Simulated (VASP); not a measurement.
# VSe (Pm-3m) in VASP: further runs

VSe is run at these levels: PBE+U; tasks: single point.

Program: VASP 6.6.1. These are calculated values, not measurements. Logs are shortened: lines on timing, memory, paths and dates and some standing lists are left out, and cuts for length are marked.

## (1) The cell of the first run

Symmetry: Pm-3m, No. 221, cubic system. The conventional cell has a = 3.320 Å, b = 3.320 Å, c = 3.320 Å, α = 90.00°, β = 90.00°, γ = 90.00°. Within 3.8 Å of V (site symmetry m-3m) lie 8 Se at 2.87 Å and 6 V at 3.32 Å. Se (site symmetry m-3m) has 8 V at 2.87 Å and 6 Se at 3.32 Å within 3.8 Å.

## (2) Single point, PBE+U, collinear spin, ferrimagnetic start

The input, INCAR:

```
ALGO = Normal
EDIFF = 1E-6
ENCUT = 500
GGA = PE
GGA_COMPAT = F
ISIF = 2
ISMEAR = 0
ISPIN = 2
LASPH = T
LCHARG = F
LDAU = T
LDAUJ = 0 0
LDAUL = 2 -1
LDAUPRINT = 1
LDAUTYPE = 2
LDAUU = 3 0
LMAXMIX = 4
LORBIT = 11
LREAL = F
LWAVE = F
MAGMOM = 3.18 -0.29
NBANDS = 20
NELM = 200
PREC = Accurate
SIGMA = 0.05
```

The input, KPOINTS:

```
k-points
0
Gamma
  6 6 6
```

The input, POSCAR:

```
VSe
1.0
    3.3195141700      0.0000000000      0.0000000000
    0.0000000000      3.3195141700      0.0000000000
    0.0000000000      0.0000000000      3.3195141700
V Se
1 1
Direct
    0.0000000000      0.0000000000      0.0000000000
    0.5000000000      0.5000000000      0.5000000000
```

Potentials or basis: VASP PAW PBE potentials, release 64 (V_sv, Se).

The run is started by

```bash
$ cat potpaw_PBE.64/V_sv/POTCAR potpaw_PBE.64/Se/POTCAR > POTCAR
$ mpirun -np 1 vasp_std > vasp.out
```

OUTCAR:

```text
EDIFF = 1E-6
   ENCUT = 500
   GGA = PE
   ISIF = 2
   ISMEAR = 0
   ISPIN = 2
   LASPH = T
   LORBIT = 11
   LREAL = F
   NELM = 200
   PREC = Accurate

 ion  position               nearest neighbor table
   1  0.000  0.000  0.000-
   2  0.500  0.500  0.500-

  LATTYP: Found a simple cubic cell.
 ALAT       =     3.3195141700

  Lattice vectors:

 A1 = (   3.3195141700,   0.0000000000,   0.0000000000)
 A2 = (   0.0000000000,   3.3195141700,   0.0000000000)
 A3 = (   0.0000000000,   0.0000000000,   3.3195141700)

Analysis of symmetry for initial positions (statically):
=====================================================================
 Subroutine PRICEL returns:
 Original cell was already a primitive cell.

 Routine SETGRP: Setting up the symmetry group for a
 simple cubic supercell.

 Subroutine GETGRP returns: Found 48 space group operations
 (whereof 48 operations were pure point group operations)
 out of a pool of 48 trial point group operations.

The static configuration has the point symmetry O_h .

Analysis of symmetry for dynamics (positions and initial velocities):
=====================================================================
 Subroutine PRICEL returns:
 Original cell was already a primitive cell.

 Routine SETGRP: Setting up the symmetry group for a
 simple cubic supercell.

 Subroutine GETGRP returns: Found 48 space group operations
 (whereof 48 operations were pure point group operations)
 out of a pool of 48 trial point group operations.

The dynamic configuration has the point symmetry O_h .

Analysis of structural, dynamic, and magnetic symmetry:
=====================================================================
 Subroutine PRICEL returns:
 Original cell was already a primitive cell.

 Routine SETGRP: Setting up the symmetry group for a
 simple cubic supercell.

 Subroutine GETGRP returns: Found 48 space group operations
 (whereof 48 operations were pure point group operations)
 out of a pool of 48 trial point group operations.

The overall configuration has the point symmetry O_h .

 Subroutine INISYM returns: Found 48 space group operations
 (whereof 48 operations are pure point group operations),
 and found     1 'primitive' translations

----------------------------------------------------------------------------------------

                                     Primitive cell

  volume of cell :      36.5783

  direct lattice vectors                    reciprocal lattice vectors
     3.319514170  0.000000000  0.000000000     0.301248902  0.000000000  0.000000000
     0.000000000  3.319514170  0.000000000     0.000000000  0.301248902  0.000000000
     0.000000000  0.000000000  3.319514170     0.000000000  0.000000000  0.301248902

  length of vectors
     3.319514170  3.319514170  3.319514170     0.301248902  0.301248902  0.301248902

  position of ions in fractional coordinates (direct lattice)
     0.000000000  0.000000000  0.000000000
     0.500000000  0.500000000  0.500000000

  ion indices of the primitive-cell ions
   primitive index   ion index
                 1           1
                 2           2

----------------------------------------------------------------------------------------

 KPOINTS: k-points

Automatic generation of k-mesh.
 Grid dimensions read from file:
 generate k-points for:    6    6    6

 Generating k-lattice:

[... 61 lines left out ...]
   NFREE  =      0    steps in history (QN), initial steepest desc. (CG)
   ISIF   =      2    stress and relaxation
   ISYM   =      2    0-nonsym 1-usesym 2-fastsym
   POTIM  = 0.5000    time-step for ionic-motion
   TEBEG  =    0.0;   TEEND  =   0.0 temperature during run
   PSTRESS=    0.0 pullay stress
   NELECT =      19.0000    total number of electrons
   NUPDOWN=      -1.0000    fix difference up-down
   EMIN   =  10.00;   EMAX   =-10.00  energy-range for DOS
   EFERMI =   0.00;   METHOD = LEGACY
   ISMEAR =     0;   SIGMA  =   0.05  broadening in eV -4-tet -1-fermi 0-gaus
   EFERMI_NEDOS =   21; number of points for ismear=-14 and -15
   IALGO  =     38    algorithm
   IMIX   =      4    mixing-type and parameters
     AMIX     =   0.40;   BMIX     =  1.00
     AMIX_MAG =   1.60;   BMIX_MAG =  1.00
  volume/ion in A,a.u.               =      18.29       123.42
  Fermi-wavevector in a.u.,A,eV,Ry     =   1.315987  2.486854 23.562856  1.731821
  Thomas-Fermi vector in A             =   2.446131
   LORBIT       =     11    0 simple, 1 ext, 2 COOP (PROOUT), +10 PAW based schemes
 LDA+U is selected, type is set to LDAUTYPE =  2
   angular momentum for each species LDAUL =     2   -1
   U (eV)           for each species LDAUU =   3.0  0.0
   J (eV)           for each species LDAUJ =   0.0  0.0
   GGA     = PE    functional components
   LHFCALC =     F    Hartree Fock is set to
   AEXX    =    0.0000 exact exchange contribution
   IVDW    =     0    specifies the selected vdW correction
   LEPSILON=     F    determine dielectric tensor
   LRPA    =     F    only Hartree local field effects (RPA)
 spin polarized calculation
 Gauss-broadening in eV      SIGMA  =   0.05
  energy-cutoff  :      500.00
  volume of cell :       36.58
 maximum number of plane-waves:       952
   NGX = 13   NGY = 13   NGZ = 13

atom =   1  type =  1  l = 2

 onsite density matrix

spin component  1

  0.6844 -0.0000  0.0000  0.0000  0.0000
 -0.0000  0.6844 -0.0000 -0.0000 -0.0000
  0.0000 -0.0000  0.4283 -0.0000 -0.0000
  0.0000 -0.0000 -0.0000  0.6844  0.0000
  0.0000 -0.0000 -0.0000  0.0000  0.4283

spin component  2

  0.0465 -0.0000 -0.0000 -0.0000 -0.0000
 -0.0000  0.0465 -0.0000  0.0000 -0.0000
 -0.0000 -0.0000  0.0115 -0.0000 -0.0000
 -0.0000  0.0000 -0.0000  0.0465  0.0000
 -0.0000 -0.0000 -0.0000  0.0000  0.0115

 occupancies and eigenvectors

  o =  0.0115  v =  0.0000  0.0000  0.0000  0.0000  0.0000 -0.0000 -0.0000 -0.0233  0.0000 -0.9997      0.0000  0.0000  0.0000  0.0000  0.0000  0.0000  0.0000  0.0000  0.0000  0.0000
  o =  0.0115  v =  0.0000  0.0000  0.0000  0.0000  0.0000  0.0000 -0.0000  0.9997  0.0000 -0.0233      0.0000  0.0000  0.0000  0.0000  0.0000  0.0000  0.0000  0.0000  0.0000  0.0000
  o =  0.0465  v =  0.0000  0.0000  0.0000  0.0000  0.0000 -0.1131  0.0319  0.0000 -0.9931 -0.0000      0.0000  0.0000  0.0000  0.0000  0.0000  0.0000  0.0000  0.0000  0.0000  0.0000
  o =  0.0465  v =  0.0000  0.0000  0.0000  0.0000  0.0000  0.9936  0.0079 -0.0000 -0.1129 -0.0000      0.0000  0.0000  0.0000  0.0000  0.0000  0.0000  0.0000  0.0000  0.0000  0.0000
  o =  0.0465  v =  0.0000  0.0000  0.0000  0.0000  0.0000  0.0043 -0.9995 -0.0000 -0.0326  0.0000      0.0000  0.0000  0.0000  0.0000  0.0000  0.0000  0.0000  0.0000  0.0000  0.0000
  o =  0.4283  v =  0.0000 -0.0000  0.9999  0.0000  0.0111  0.0000  0.0000  0.0000  0.0000  0.0000      0.0000  0.0000  0.0000  0.0000  0.0000  0.0000  0.0000  0.0000  0.0000  0.0000
  o =  0.4283  v =  0.0000 -0.0000 -0.0111  0.0000  0.9999  0.0000  0.0000  0.0000  0.0000  0.0000      0.0000  0.0000  0.0000  0.0000  0.0000  0.0000  0.0000  0.0000  0.0000  0.0000
  o =  0.6844  v =  0.0000 -0.0203 -0.0000 -0.9998  0.0000  0.0000  0.0000  0.0000  0.0000  0.0000      0.0000  0.0000  0.0000  0.0000  0.0000  0.0000  0.0000  0.0000  0.0000  0.0000
  o =  0.6844  v =  1.0000  0.0000  0.0000  0.0000  0.0000  0.0000  0.0000  0.0000  0.0000  0.0000      0.0000  0.0000  0.0000  0.0000  0.0000  0.0000  0.0000  0.0000  0.0000  0.0000
  o =  0.6844  v =  0.0000 -0.9998  0.0000  0.0203 -0.0000  0.0000  0.0000  0.0000  0.0000  0.0000      0.0000  0.0000  0.0000  0.0000  0.0000  0.0000  0.0000  0.0000  0.0000  0.0000

 number of electron      19.0000016 magnetization       2.9721927

 Free energy of the ion-electron system (eV)
  ---------------------------------------------------
  ext. energy  EPLUGINS =         0.00000000
  ---------------------------------------------------
  free energy    TOTEN  =       -10.61280774 eV

  energy without entropy =      -10.61194390  energy(sigma->0) =      -10.61237582

 E-fermi :   7.4000     XC(G=0): -11.0099

 val. band max:        7.3747187559   @ k =   0.3333   0.0000   0.0000
 cond. band min:       7.4293541992   @ k =   0.1667   0.0000   0.0000
 fundamental gap:      0.0546354432
 Fermi energy:         7.3999747116

 spin component 1

 k-point     1 :       0.0000    0.0000    0.0000
  band No.  band energies     occupation
      1     -57.8982      1.00000
      2     -31.7552      1.00000
      3     -31.7552      1.00000
      4     -31.7552      1.00000
      5      -7.5887      1.00000
      6       5.3247      1.00000
[... 436 lines left out ...]
      6       1.7247      1.00000
[... 12 lines left out ...]
     19      26.8322      0.00000
     20      26.8323      0.00000
 Fermi energy:         7.3999747116

 spin component 2

 k-point     1 :       0.0000    0.0000    0.0000
  band No.  band energies     occupation
      1     -55.1611      1.00000
      2     -29.0313      1.00000
      3     -29.0313      1.00000
      4     -29.0313      1.00000
      5      -7.7396      1.00000
      6       5.7842      1.00000
[... 449 lines left out ...]
     19      27.3772      0.00000
     20      27.3773      0.00000

------------------------ aborting loop because EDIFF is reached ----------------------------------------

  FORCE on cell =-STRESS in cart. coord.  units (eV):
  Direction    XX          YY          ZZ          XY          YZ          ZX
  --------------------------------------------------------------------------------------
  -------------------------------------------------------------------------------------
  Total       -0.3510660     -0.3510660     -0.3510660     -0.0000000     -0.0000000     -0.0000000
  in kB      -15.3771472    -15.3771472    -15.3771472     -0.0000000     -0.0000000     -0.0000000
  external PRESSURE =     -15.3771472 kB  Pullay stress =       0.0000000 kB

 VOLUME and BASIS-vectors are now :
 -----------------------------------------------------------------------------
  energy-cutoff  :      500.00
  volume of cell :       36.58
      direct lattice vectors                 reciprocal lattice vectors
     3.319514170  0.000000000  0.000000000     0.301248902  0.000000000  0.000000000
     0.000000000  3.319514170  0.000000000     0.000000000  0.301248902  0.000000000
     0.000000000  0.000000000  3.319514170     0.000000000  0.000000000  0.301248902

 POSITION                                       TOTAL-FORCE (eV/Angst)
 -----------------------------------------------------------------------------------
      0.00000      0.00000      0.00000         0.000000      0.000000      0.000000
      1.65976      1.65976      1.65976         0.000000      0.000000      0.000000
 -----------------------------------------------------------------------------------
    total drift:                                0.000000      0.000000      0.000000

  FREE ENERGIE OF THE ION-ELECTRON SYSTEM (eV)
  ---------------------------------------------------
  free  energy   TOTEN  =       -10.6128077443 eV

  energy  without entropy=      -10.6119438991  energy(sigma->0) =      -10.61237582

 total charge

# of ion       s       p       d       tot
------------------------------------------
    1        2.159   6.087   3.052  11.298
    2        1.488   2.288   0.052   3.828
--------------------------------------------------
tot          3.647   8.375   3.104  15.127

 magnetization (x)

# of ion       s       p       d       tot
------------------------------------------
    1        0.050   0.041   2.733   2.824
    2        0.014  -0.357   0.030  -0.313
--------------------------------------------------
tot          0.064  -0.317   2.764   2.511
```

Wall time 25 s (1 thread of Intel Xeon 8481C, shared host); peak memory 0.16 GiB.

Results:

* Free energy: -10.6128 eV
* Pressure: -1.5 GPa
* Band gap on the k mesh: zero (filled and empty bands overlap)
* Net moment: 2.97 μB per cell
* Site moments: V +2.82; Se -0.31 μB
* Valence electrons inside the program's atomic spheres: V 11.30; Se 3.83

Eigenvalues of the final occupation matrices:
```csv
site,spin,trace,eigenvalues
site 1 d,1,2.91,0.43 0.43 0.68 0.68 0.68
site 1 d,2,0.16,0.01 0.01 0.05 0.05 0.05
```

The state reached can hang on the start; a lower one may exist.

[end of part 1 of 2]

The gap in the log of VASP goes by the Fermi energy; the results here count the filled bands.